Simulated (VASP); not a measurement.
These are PBEsol GGA, VASP's PBE PAW potentials (set 64) (plane waves; VASP 6.6.1) values and carry that method's errors.

Input for VASP

KPOINTS:
```
Automatic mesh
0
Gamma
7 7 2
0 0 0
```

**POSCAR**
```
MoTe2
1.0
  1.7469132991  -3.0257421787   0.0000000000
  1.7469132991   3.0257421787   0.0000000000
  0.0000000000   0.0000000000  13.9812175885
Te Mo
4 2
direct
  0.3333330000   0.6666670000   0.8793311766
  0.6666670000   0.3333330000   0.3793311766
  0.6666670000   0.3333330000   0.1206688234
  0.3333330000   0.6666670000   0.6206688234
  0.3333330000   0.6666670000   0.2500000000
  0.6666670000   0.3333330000   0.7500000000
```

### INCAR
```
# general
SYSTEM =MoTe2
PREC   =Accurate
ENCUT  =500   # plane-wave cut-off (eV)
LREAL  =.False.   # projection in real space or not
LASPH  =.True.   # aspherical one-centre terms

# electronic loop
EDIFF  =1E-6   # SCF stop (eV)
NELM   =100   # most electronic steps
ALGO   =Normal   # blocked Davidson
LMAXMIX=4   # l cut-off of mixed one-centre charges

# smearing
ISMEAR =0   # Gaussian
SIGMA  =0.05   # width (eV)

# functional
GGA    =PS   # PBEsol

# ions
IBRION =2   # conjugate gradients
NSW    =40   # most ionic steps
ISIF   =3   # ions, shape and volume
EDIFFG =-0.02   # ionic stop
PSTRESS=50

# output
LWAVE  =.False.
LCHARG =.False.
```

POTCAR, in this order: Te Mo_sv (PBE.64 set). Program: vasp_std.

The resulting files:

**OSZICAR**
```
...
DAV:   7    -0.393053525566E+02   -0.27634E-04   -0.33689E-03  1238   0.228E-01    0.236E-01
DAV:   8    -0.393053032260E+02    0.49331E-04   -0.22173E-04  1210   0.931E-02    0.159E-01
DAV:   9    -0.393052780285E+02    0.25198E-04   -0.15415E-04  1246   0.520E-02    0.445E-02
DAV:  10    -0.393052808250E+02   -0.27965E-05   -0.48864E-06  1004   0.117E-02    0.492E-02
DAV:  11    -0.393052808857E+02   -0.60712E-07   -0.33504E-07   587   0.366E-03
   3 F= -.34881842E+02 E0= -.34881842E+02  d E =-.100303E+00
       N       E                     dE             d eps       ncg     rms          rms(c)
DAV:   1    -0.394413893197E+02   -0.13611E+00   -0.47230E+00  1055   0.148E+01    0.306E+00
DAV:   2    -0.393384953203E+02    0.10289E+00   -0.12041E+00  1155   0.604E+00    0.188E+00
DAV:   3    -0.392955897295E+02    0.42906E-01   -0.27729E-01  1120   0.201E+00    0.849E-01
DAV:   4    -0.392922368198E+02    0.33529E-02   -0.19143E-02  1139   0.723E-01    0.486E-01
DAV:   5    -0.392913311676E+02    0.90565E-03   -0.10350E-02  1107   0.542E-01    0.557E-01
DAV:   6    -0.392907928049E+02    0.53836E-03   -0.67892E-03  1203   0.304E-01    0.869E-02
DAV:   7    -0.392907072449E+02    0.85560E-04   -0.87204E-04  1204   0.148E-01    0.103E-01
DAV:   8    -0.392907068191E+02    0.42579E-06   -0.36666E-05  1160   0.296E-02    0.553E-02
DAV:   9    -0.392907065010E+02    0.31807E-06   -0.46772E-06   946   0.134E-02
   4 F= -.34935103E+02 E0= -.34935103E+02  d E =-.532604E-01
       N       E                     dE             d eps       ncg     rms          rms(c)
DAV:   1    -0.394000909836E+02   -0.10938E+00   -0.50299E+00  1048   0.153E+01    0.314E+00
DAV:   2    -0.392923880633E+02    0.10770E+00   -0.13049E+00  1148   0.626E+00    0.199E+00
DAV:   3    -0.392450435636E+02    0.47344E-01   -0.31022E-01  1152   0.211E+00    0.856E-01
DAV:   4    -0.392412024467E+02    0.38411E-02   -0.20366E-02  1125   0.759E-01    0.509E-01
DAV:   5    -0.392403629053E+02    0.83954E-03   -0.11084E-02  1137   0.549E-01    0.588E-01
DAV:   6    -0.392397874216E+02    0.57548E-03   -0.79071E-03  1210   0.323E-01    0.909E-02
DAV:   7    -0.392396791024E+02    0.10832E-03   -0.97442E-04  1190   0.152E-01    0.117E-01
DAV:   8    -0.392396779433E+02    0.11591E-05   -0.51371E-05  1153   0.346E-02    0.523E-02
DAV:   9    -0.392396776150E+02    0.32830E-06   -0.53334E-06   976   0.134E-02
   5 F= -.34953028E+02 E0= -.34953028E+02  d E =-.711855E-01
       N       E                     dE             d eps       ncg     rms          rms(c)
DAV:   1    -0.394273901323E+02   -0.18771E+00   -0.82931E+00  1000   0.180E+01    0.361E+00
DAV:   2    -0.393023155365E+02    0.12507E+00   -0.19180E+00  1157   0.672E+00    0.291E+00
DAV:   3    -0.392375373388E+02    0.64778E-01   -0.34029E-01  1067   0.238E+00    0.682E-01
DAV:   4    -0.392301072121E+02    0.74301E-02   -0.47789E-02  1197   0.104E+00    0.635E-01
DAV:   5    -0.392288025886E+02    0.13046E-02   -0.89978E-03  1194   0.488E-01    0.676E-01
DAV:   6    -0.392287985089E+02    0.40798E-05   -0.14752E-03  1213   0.169E-01    0.236E-01
DAV:   7    -0.392287791166E+02    0.19392E-04   -0.33513E-04  1230   0.927E-02    0.111E-01
DAV:   8    -0.392287751128E+02    0.40038E-05   -0.24606E-05  1182   0.254E-02    0.625E-02
DAV:   9    -0.392287731246E+02    0.19882E-05   -0.21981E-06   785   0.624E-03    0.323E-02
DAV:  10    -0.392287724494E+02    0.67523E-06   -0.19549E-06   692   0.626E-03
   6 F= -.34993634E+02 E0= -.34993634E+02  d E =-.406064E-01
       N       E                     dE             d eps       ncg     rms          rms(c)
DAV:   1    -0.394351047439E+02   -0.20633E+00   -0.10320E+01  1000   0.202E+01    0.400E+00
DAV:   2    -0.392793432866E+02    0.15576E+00   -0.23474E+00  1157   0.749E+00    0.323E+00
DAV:   3    -0.392004335872E+02    0.78910E-01   -0.41238E-01  1081   0.264E+00    0.767E-01
DAV:   4    -0.391911870919E+02    0.92465E-02   -0.57059E-02  1190   0.114E+00    0.688E-01
DAV:   5    -0.391896044549E+02    0.15826E-02   -0.11186E-02  1202   0.548E-01    0.736E-01
DAV:   6    -0.391895918262E+02    0.12629E-04   -0.20074E-03  1222   0.194E-01    0.242E-01
DAV:   7    -0.391895629415E+02    0.28885E-04   -0.42768E-04  1231   0.105E-01    0.120E-01
DAV:   8    -0.391895585707E+02    0.43708E-05   -0.29467E-05  1162   0.282E-02    0.643E-02
DAV:   9    -0.391895561037E+02    0.24670E-05   -0.31807E-06   980   0.718E-03    0.298E-02
DAV:  10    -0.391895554619E+02    0.64181E-06   -0.15885E-06   689   0.602E-03
   7 F= -.35012054E+02 E0= -.35012054E+02  d E =-.590262E-01
       N       E                     dE             d eps       ncg     rms          rms(c)
DAV:   1    -0.394318355579E+02   -0.24228E+00   -0.43559E+00  1006   0.157E+01    0.407E+00
DAV:   2    -0.393278166193E+02    0.10402E+00   -0.16704E+00  1115   0.702E+00    0.164E+00
DAV:   3    -0.392667892267E+02    0.61027E-01   -0.61243E-01  1099   0.298E+00    0.170E+00
DAV:   4    -0.392604975276E+02    0.62917E-02   -0.30290E-02  1066   0.913E-01    0.455E-01
DAV:   5    -0.392572521194E+02    0.32454E-02   -0.24383E-02  1139   0.828E-01    0.281E-01
DAV:   6    -0.392569553334E+02    0.29679E-03   -0.21151E-03  1238   0.209E-01    0.847E-02
DAV:   7    -0.392569146118E+02    0.40722E-04   -0.33184E-04  1055   0.106E-01    0.330E-02
DAV:   8    -0.392569139926E+02    0.61921E-06   -0.12669E-05  1176   0.205E-02    0.225E-02
DAV:   9    -0.392569133471E+02    0.64551E-06   -0.63547E-06   941   0.117E-02
   8 F= -.35004610E+02 E0= -.35004610E+02  d E =0.744457E-02
       N       E                     dE             d eps       ncg     rms          rms(c)
DAV:   1    -0.392953743273E+02   -0.38460E-01   -0.20343E+00  1006   0.107E+01    0.297E+00
DAV:   2    -0.392426545762E+02    0.52720E-01   -0.67315E-01  1108   0.456E+00    0.106E+00
DAV:   3    -0.392200170963E+02    0.22637E-01   -0.25893E-01  1107   0.193E+00    0.113E+00
DAV:   4    -0.392163569000E+02    0.36602E-02   -0.15402E-02  1084   0.650E-01    0.295E-01
DAV:   5    -0.392150802897E+02    0.12766E-02   -0.11493E-02  1131   0.560E-01    0.241E-01
DAV:   6    -0.392149198539E+02    0.16044E-03   -0.19255E-03  1222   0.178E-01    0.722E-02
DAV:   7    -0.392148969101E+02    0.22944E-04   -0.23821E-04  1157   0.866E-02    0.269E-02
DAV:   8    -0.392148967646E+02    0.14545E-06   -0.85308E-06  1056   0.160E-02
   9 F= -.35014058E+02 E0= -.35014058E+02  d E =-.200352E-02
       N       E                     dE             d eps       ncg     rms          rms(c)
DAV:   1    -0.392263315904E+02   -0.11435E-01   -0.27490E-01  1006   0.361E+00    0.529E-01
DAV:   2    -0.392211599269E+02    0.51717E-02   -0.13765E-02  1111   0.627E-01    0.275E-01
DAV:   3    -0.392201621837E+02    0.99774E-03   -0.20691E-03  1183   0.263E-01    0.129E-01
DAV:   4    -0.392198981528E+02    0.26403E-03   -0.76421E-04  1187   0.133E-01    0.801E-02
DAV:   5    -0.392198697908E+02    0.28362E-04   -0.29165E-04  1168   0.769E-02    0.433E-02
DAV:   6    -0.392198608380E+02    0.89528E-05   -0.61127E-05  1212   0.336E-02    0.781E-03
DAV:   7    -0.392198608929E+02   -0.54952E-07   -0.34010E-06   899   0.863E-03
  10 F= -.35014620E+02 E0= -.35014620E+02  d E =-.562486E-03
       N       E                     dE             d eps       ncg     rms          rms(c)
DAV:   1    -0.392192569964E+02    0.60384E-03   -0.21600E-02  1006   0.101E+00    0.149E-01
DAV:   2    -0.392188429910E+02    0.41401E-03   -0.11037E-03  1118   0.176E-01    0.805E-02
DAV:   3    -0.392187643885E+02    0.78603E-04   -0.16280E-04  1176   0.739E-02    0.368E-02
DAV:   4    -0.392187423865E+02    0.22002E-04   -0.64194E-05  1180   0.385E-02    0.238E-02
DAV:   5    -0.392187404978E+02    0.18887E-05   -0.23010E-05  1047   0.217E-02    0.115E-02
DAV:   6    -0.392187401206E+02    0.37717E-06   -0.47213E-06   970   0.102E-02
  11 F= -.35014726E+02 E0= -.35014726E+02  d E =-.668545E-03
```

File OUTCAR:
```
------------------------ aborting loop because EDIFF is reached ----------------------------------------
  FORCE on cell =-STRESS in cart. coord.  units (eV):
  Direction    XX          YY          ZZ          XY          YZ          ZX
  --------------------------------------------------------------------------------------
  Total        4.1992990      4.1992973      4.2125342      0.0000000      0.0000000      0.0000000
  in kB       49.9439246     49.9439034     50.1013359      0.0000000      0.0000000      0.0000000
  external PRESSURE =      -0.0036120 kB  Pullay stress =      50.0000000 kB
  volume of cell :      134.71
      direct lattice vectors                 reciprocal lattice vectors
     1.712236954 -2.965680771 -0.000000000     0.292015657 -0.168595354 -0.000000000
     1.712236954  2.965680771  0.000000000     0.292015657  0.168595354 -0.000000000
     0.000000000  0.000000000 13.264364740     0.000000000 -0.000000000  0.075389965
 POSITION                                       TOTAL-FORCE (eV/Angst)
 -----------------------------------------------------------------------------------
      1.71224      0.98856     11.76624        -0.000000     -0.000000     -0.003668
      1.71224     -0.98856      5.13406         0.000000     -0.000000     -0.003668
      1.71224     -0.98856      1.49812         0.000000     -0.000000      0.003668
      1.71224      0.98856      8.13031        -0.000000     -0.000000      0.003668
      1.71224      0.98856      3.31609        -0.000000     -0.000000      0.000000
      1.71224     -0.98856      9.94827         0.000000      0.000000      0.000000
 -----------------------------------------------------------------------------------
    total drift:                               -0.000222      0.001565     -0.000026
  FREE ENERGIE OF THE ION-ELECTRON SYSTEM (eV)
  ---------------------------------------------------
  free  energy   TOTEN  =       -39.2187401206 eV

  energy  without entropy=      -39.2187401206  energy(sigma->0) =      -39.21874012
  enthalpy is  TOTEN    =       -35.0147262492 eV   P V=        4.2040138714

 reached required accuracy - stopping structural energy minimisation
```
(Selected blocks of OUTCAR.)

**CONTCAR**
```
MoTe2
   1.00000000000000
     1.7122369543140199   -2.9656807710243434   -0.0000000000000000
     1.7122369543140199    2.9656807710243434    0.0000000000000000
     0.0000000000000000    0.0000000000000000   13.2643647396009552
  Te              Mo
     4     2
Direct
     0.3333330000000032    0.6666669999999968    0.8870564314252395
     0.6666669999999968    0.3333330000000032    0.3870564314252396
     0.6666669999999968    0.3333330000000032    0.1129435685747604
     0.3333330000000032    0.6666669999999968    0.6129435685747605
     0.3333330000000032    0.6666669999999968    0.2500000000000000
     0.6666669999999968    0.3333330000000032    0.7500000000000000
```

**OUTCAR**
```
 val. band max:        9.6533494137   @ k =   0.0000   0.0000   0.0000

 cond. band min:      10.1901302176   @ k =   0.2857   0.1429   0.0000


 Fermi energy:         9.8703242574

 k-point     1 :       0.0000    0.0000    0.0000
  band No.  band energies     occupation
      1     -51.1841      2.00000
      2     -51.1841      2.00000
      3     -25.4348      2.00000
      4     -25.4347      2.00000
      5     -25.2353      2.00000
      6     -25.2353      2.00000
      7     -25.2353      2.00000
      8     -25.2352      2.00000
      9      -4.1678      2.00000
     10      -3.5041      2.00000
     11      -3.3967      2.00000
     12      -2.4012      2.00000
     13       2.9237      2.00000
     14       4.9089      2.00000
     15       5.7067      2.00000
     16       7.6816      2.00000
     17       7.6816      2.00000
     18       7.7114      2.00000
     19       7.7114      2.00000
     20       8.0957      2.00000
     21       8.4920      2.00000
     22       8.4921      2.00000
     23       8.5612      2.00000
     24       8.5613      2.00000
     25       9.6189      2.00000
     26       9.6533      2.00000
     27      12.5690      0.00000
     28      12.5691      0.00000
     29      12.7439      0.00000
     30      12.8400      0.00000
     31      12.8400      0.00000

 k-point     2 :       0.1429   -0.0000    0.0000
  band No.  band energies     occupation
      1     -51.1813      2.00000
      2     -51.1813      2.00000
      3     -25.4273      2.00000
      4     -25.4272      2.00000
      5     -25.2690      2.00000
      6     -25.2690      2.00000
      7     -25.2430      2.00000
      8     -25.2430      2.00000
      9      -3.8478      2.00000
     10      -3.1911      2.00000
     11      -3.1466      2.00000
     12      -2.2000      2.00000
     13       3.2703      2.00000
     14       5.2261      2.00000
     15       5.5976      2.00000
     16       6.9958      2.00000
     17       7.1031      2.00000
...
```

Energy and stress use the plane-wave basis of the starting cell. Without a dispersion term in the relaxation, distances and binding between the weakly bound layers, chains or molecules are unreliable, and so is what depends on them. Unless said otherwise, spin-orbit coupling is left out, though it shifts the bands of the heavy elements here.

The compound is MoTe2 in the 2H layered structure. This run relaxes it under an external pressure of 5 GPa. Symmetry was kept, so distortions that lower it aren't found.
